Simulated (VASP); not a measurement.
Data:

```yaml
crystal:
  lattice:
    - [1.82014, -3.15257, 0.00000]
    - [1.82014, 3.15257, 0.00000]
    - [0.00000, 0.00000, 6.09846]
  atoms:
    - { symbol: Hf, position: [0.00000, 0.00000, 0.00000] }
    - { symbol: S, position: [0.33333, 0.66667, 0.23428] }
    - { symbol: S, position: [0.66667, 0.33333, 0.76572] }
```

Calculation: r2SCAN meta-GGA, VASP's PBE PAW potentials (set 64) (plane waves; VASP). Run with 400 eV cut-off, 6×6×4 Γ-centred mesh, Gaussian smearing of 0.050 eV, potentials Hf_pv S.

### Question
Estimate the energy per atom (σ→0).

### Answer

```
Property                        Result
---------------------  ---------------
energy per atom (σ→0)  -22.210 eV/atom
```

Only differences to runs with the same potentials and settings are physical.

The compound is HfS2 in the 1T layered structure. It was relaxed first. The start is the result of an earlier pass.
